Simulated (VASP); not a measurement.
Calculation: G0W0 on PBE orbitals, VASP's PBE PAW potentials (set 64) (plane waves; VASP).

A VASP calculation is set up with these files.

File KPOINTS:
```
Regular mesh
0
gamma
 4 4 4
```

### INCAR
```
SYSTEM = InP
PREC = Normal
ENCUT = 500
ALGO = EVGW0
LREAL = .FALSE.
LASPH = .TRUE.
ISMEAR = 0
SIGMA = 0.01
GGA = PE
LWAVE = .FALSE.
LCHARG = .FALSE.
NELMGW = 1
NBANDS = 88
NOMEGA = 64
ENCUTGW = 170
NBANDSGW = 17
LSPECTRALGW = .TRUE.
```

**POSCAR**
```
InP
1
    0.0000000000     2.9519750000     2.9519750000
    2.9519750000     0.0000000000     2.9519750000
    2.9519750000     2.9519750000     0.0000000000
In P
1 1
Direct
  0.0000000000   0.0000000000   0.0000000000
  0.2500000000   0.2500000000   0.2500000000
```

POTCAR, in this order: In_d_GW P_GW (PBE.64 set). Program: vasp_std. Read from the step before: WAVECAR, WAVEDER.

Q: What will the output report for the number of irreducible k-points (NKPTS), largest plane-wave count, number of space-group operations, FFT grid (NGX, NGY, NGZ)?

A: 
```
Property                                       Value
--------------------------------------  ------------
number of irreducible k-points (NKPTS)             8
largest plane-wave count                        1323
number of space-group operations                  24
FFT grid (NGX, NGY, NGZ)                24 × 24 × 24
```

The structure comes from a computed database's InP entry (F-43m); how it stands against other phases isn't given here. The cell was not relaxed at this level. The k-mesh is coarse (spacing up to 0.46 per Å, 2π included), so the quasiparticle energies of this run may not be converged in it; the counts above are exact for this setup.
